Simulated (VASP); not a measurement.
# TbS (Fm-3m) in VASP: single point with PBEsol+U

Aim: the single point of TbS with PBEsol+U.

Everything below comes from runs of VASP 6.6.1. Logs are shortened: lines on timing, memory, paths and dates and some standing lists are left out, and cuts for length are marked.

**1. The cell of the first run**

Symmetry: Fm-3m, No. 225, cubic system. Conventional cell: a = 5.516 Å, b = 5.516 Å, c = 5.516 Å, α = 90.00°, β = 90.00°, γ = 90.00°. Tb (site symmetry m-3m) has 6 S at 2.76 Å within 3.6 Å. S (site symmetry m-3m) has 6 Tb at 2.76 Å within 3.6 Å.

**2. Single point, PBEsol+U, collinear spin, ferromagnetic start**

INCAR reads:

```
ALGO = Normal
EDIFF = 1E-6
ENCUT = 600
GGA = PS
GGA_COMPAT = False
ISIF = 2
ISMEAR = 0
ISPIN = 2
LASPH = True
LCHARG = False
LDAU = True
LDAUJ = 0 0
LDAUL = 3 -1
LDAUPRINT = 1
LDAUTYPE = 2
LDAUU = 8 0
LMAXMIX = 6
LORBIT = 11
LREAL = False
LWAVE = False
MAGMOM = 6 0
NBANDS = 24
NELM = 200
PREC = Accurate
SIGMA = 0.05
```

KPOINTS reads:

```
k-points
0
Gamma
  6 6 6
```

POSCAR reads:

```
TbS
1.0
    0.0000000000      2.7579998500      2.7579998500
    2.7579998500      0.0000000000      2.7579998500
    2.7579998500      2.7579998500      0.0000000000
Tb S
1 1
Direct
    0.5000000000      0.5000000000      0.5000000000
    0.0000000000      0.0000000000      0.0000000000
```

Potentials or basis: VASP PAW PBE potentials, release 64 (Tb, S).

Launch:

```bash
$ cat potpaw_PBE.64/Tb/POTCAR potpaw_PBE.64/S/POTCAR > POTCAR
$ mpirun -np 1 vasp_std > vasp.out
```

OUTCAR:

```text
EDIFF = 1E-6
   ENCUT = 600
   GGA = PS
   ISIF = 2
   ISMEAR = 0
   ISPIN = 2
   LASPH = True
   LORBIT = 11
   LREAL = False
   NELM = 200
   PREC = Accurate

 ion  position               nearest neighbor table
   1  0.500  0.500  0.500-   2 2.76   2 2.76   2 2.76   2 2.76   2 2.76   2 2.76
   2  0.000  0.000  0.000-   1 2.76   1 2.76   1 2.76   1 2.76   1 2.76   1 2.76

  LATTYP: Found a face centered cubic cell.
 ALAT       =     5.5159997000

  Lattice vectors:

 A1 = (   0.0000000000,   2.7579998500,   2.7579998500)
 A2 = (   2.7579998500,   0.0000000000,   2.7579998500)
 A3 = (   2.7579998500,   2.7579998500,   0.0000000000)

Analysis of symmetry for initial positions (statically):
=====================================================================
 Subroutine PRICEL returns:
 Original cell was already a primitive cell.

 Routine SETGRP: Setting up the symmetry group for a
 face centered cubic supercell.

 Subroutine GETGRP returns: Found 48 space group operations
 (whereof 48 operations were pure point group operations)
 out of a pool of 48 trial point group operations.

The static configuration has the point symmetry O_h .

Analysis of symmetry for dynamics (positions and initial velocities):
=====================================================================
 Subroutine PRICEL returns:
 Original cell was already a primitive cell.

 Routine SETGRP: Setting up the symmetry group for a
 face centered cubic supercell.

 Subroutine GETGRP returns: Found 48 space group operations
 (whereof 48 operations were pure point group operations)
 out of a pool of 48 trial point group operations.

The dynamic configuration has the point symmetry O_h .

Analysis of structural, dynamic, and magnetic symmetry:
=====================================================================
 Subroutine PRICEL returns:
 Original cell was already a primitive cell.

 Routine SETGRP: Setting up the symmetry group for a
 face centered cubic supercell.

 Subroutine GETGRP returns: Found 48 space group operations
 (whereof 48 operations were pure point group operations)
[... 171 lines left out ...]
  o =  0.9926  v =  0.0000  0.0000 -0.0000 -0.0000 -0.0017  1.0000 -0.0013  0.0000  0.0000  0.0000  0.0000  0.0000  0.0000  0.0000      0.0000  0.0000  0.0000  0.0000  0.0000  0.0000  0.0000  0.0000  0.0000  0.0000  0.0000  0.0000  0.0000  0.0000
  o =  0.9944  v =  0.0000  0.0000 -0.0000 -0.0018 -0.6124  0.0000  0.7906  0.0000  0.0000  0.0000  0.0000  0.0000  0.0000  0.0000      0.0000  0.0000  0.0000  0.0000  0.0000  0.0000  0.0000  0.0000  0.0000  0.0000  0.0000  0.0000  0.0000  0.0000
  o =  0.9944  v = -0.7906  0.0000 -0.6124  0.0000 -0.0000 -0.0000 -0.0000  0.0000  0.0000  0.0000  0.0000  0.0000  0.0000  0.0000      0.0000  0.0000  0.0000  0.0000  0.0000  0.0000  0.0000  0.0000  0.0000  0.0000  0.0000  0.0000  0.0000  0.0000
  o =  0.9944  v =  0.0000  0.0000  0.0000  1.0000 -0.0011  0.0000  0.0014  0.0000  0.0000  0.0000  0.0000  0.0000  0.0000  0.0000      0.0000  0.0000  0.0000  0.0000  0.0000  0.0000  0.0000  0.0000  0.0000  0.0000  0.0000  0.0000  0.0000  0.0000

 number of electron      24.9999996 magnetization       6.0504565

 Free energy of the ion-electron system (eV)
  ---------------------------------------------------
  ext. energy  EPLUGINS =         0.00000000
  ---------------------------------------------------
  free energy    TOTEN  =       -17.77177938 eV

  energy without entropy =      -17.77083333  energy(sigma->0) =      -17.77130636

 E-fermi :   6.5647     XC(G=0): -11.0921

 val. band max:        6.4584129411   @ k =   0.0000   0.0000   0.0000
 cond. band min:       6.5925583682   @ k =   0.1667   0.0000   0.0000
 fundamental gap:      0.1341454272
 Fermi energy:         6.5646536614

 spin component 1

 k-point     1 :       0.0000    0.0000    0.0000
  band No.  band energies     occupation
      1     -41.0785      1.00000
      2     -17.4898      1.00000
      3     -17.4898      1.00000
      4     -17.4898      1.00000
      5      -8.6968      1.00000
      6      -3.6524      1.00000
[... 421 lines left out ...]
     23      16.1612      0.00000
     24      16.7851      0.00000
 Fermi energy:         6.5646536614

 spin component 2

 k-point     1 :       0.0000    0.0000    0.0000
  band No.  band energies     occupation
      1     -38.4105      1.00000
      2     -15.5712      1.00000
      3     -15.5712      1.00000
      4     -15.5712      1.00000
      5      -8.6656      1.00000
      6       0.9168      1.00000
[... 421 lines left out ...]
     23      16.9200      0.00000
     24      17.3308      0.00000

------------------------ aborting loop because EDIFF is reached ----------------------------------------

  FORCE on cell =-STRESS in cart. coord.  units (eV):
  Direction    XX          YY          ZZ          XY          YZ          ZX
  --------------------------------------------------------------------------------------
  -------------------------------------------------------------------------------------
  Total       -0.3005675     -0.3005675     -0.3005675      0.0000000     -0.0000000      0.0000000
  in kB      -11.4773045    -11.4773045    -11.4773045      0.0000000     -0.0000000      0.0000000
  external PRESSURE =     -11.4773045 kB  Pullay stress =       0.0000000 kB

 VOLUME and BASIS-vectors are now :
 -----------------------------------------------------------------------------
  energy-cutoff  :      600.00
  volume of cell :       41.96
      direct lattice vectors                 reciprocal lattice vectors
     0.000000000  2.757999850  2.757999850    -0.181290800  0.181290800  0.181290800
     2.757999850  0.000000000  2.757999850     0.181290800 -0.181290800  0.181290800
     2.757999850  2.757999850  0.000000000     0.181290800  0.181290800 -0.181290800

 POSITION                                       TOTAL-FORCE (eV/Angst)
 -----------------------------------------------------------------------------------
      2.75800      2.75800      2.75800         0.000000     -0.000000      0.000000
      0.00000      0.00000      0.00000        -0.000000      0.000000     -0.000000
 -----------------------------------------------------------------------------------
    total drift:                               -0.000000     -0.000000      0.000000

  FREE ENERGIE OF THE ION-ELECTRON SYSTEM (eV)
  ---------------------------------------------------
  free  energy   TOTEN  =       -17.7717793797 eV

  energy  without entropy=      -17.7708333350  energy(sigma->0) =      -17.77130636

 total charge

# of ion       s       p       d       f       tot
--------------------------------------------------
    1        2.022   5.629   0.636   7.965  16.252
    2        1.307   2.447   0.000   0.000   3.754
--------------------------------------------------
tot          3.330   8.075   0.636   7.965  20.006

 magnetization (x)

# of ion       s       p       d       f       tot
--------------------------------------------------
    1       -0.005  -0.055   0.057   5.929   5.925
    2       -0.004  -0.032   0.000   0.000  -0.037
--------------------------------------------------
tot         -0.009  -0.088   0.057   5.929   5.889
```

stdout:

```text
POSCAR found type information on POSCAR TbS
 POSCAR found :  2 types and       2 ions
 scaLAPACK will be used
 -----------------------------------------------------------------------------
|                                                                             |
|                                                                             |
|     You enforced a specific xc type in the INCAR file but a different       |
|     I HOPE YOU KNOW WHAT YOU ARE DOING!                                     |
|                                                                             |
 -----------------------------------------------------------------------------

 LDA part: xc-table for (Slater+PW92), standard interpolation
 POSCAR, INCAR and KPOINTS ok, starting setup
 FFT: planning ... GRIDC
 FFT: planning ... GRID_SOFT
 FFT: planning ... GRID
 WAVECAR not read
 entering main loop
```

Wall time 80 s (1 thread of Intel Xeon 8481C, shared host); peak memory 0.22 GiB.

Results:

```
Free energy                                           : -17.7718 eV
Pressure                                              : -1.1 GPa
Net moment                                            : 6.05 μB per cell
Site moments                                          : Tb +5.92; S -0.04 μB
Valence electrons inside the program's atomic spheres : Tb 16.25; S 3.75
```

Levels at points of the mesh, in eV from the Fermi level:
Spin up:
```csv
k point,band 14,band 15,band 16,band 17,band 18,band 19
"(0.00, 0.00, 0.00)",-3.43,-3.43,-0.52,-0.52,-0.52,0.24
"(0.50, 0.00, 0.00)",-5.55,-5.55,1.98,2.50,2.63,2.63
"(0.50, 0.50, 0.00)",-4.11,-4.11,-2.71,1.56,2.71,3.80
```
Spin down:
```csv
k point,band 5,band 6,band 7,band 8,band 9,band 10,band 11,band 12,band 13,band 14
"(0.00, 0.00, 0.00)",-15.23,-5.65,-3.62,-3.62,-3.62,-0.11,-0.11,-0.11,0.89,0.89
"(0.50, 0.00, 0.00)",-13.73,-7.26,-5.58,-5.42,-5.42,1.45,2.27,2.27,2.48,2.48
"(0.50, 0.50, 0.00)",-14.65,-5.55,-5.28,-4.13,-4.13,-2.42,2.22,2.32,2.40,2.40
```

Eigenvalues of the final occupation matrices:
```csv
site,spin,trace,eigenvalues
site 1 f,1,6.95,0.99 0.99 0.99 0.99 0.99 0.99 0.99
site 1 f,2,1.02,0.00 0.00 0.00 0.01 0.01 0.01 0.99
```

Caveat: the magnetic or orbital state may not be the lowest; the PAW data sets were made with another functional, which shifts forces and pressure a little; spin-orbit coupling is left out, which moves the levels of the heavy elements. The state reached can hang on the start; a lower one may exist.
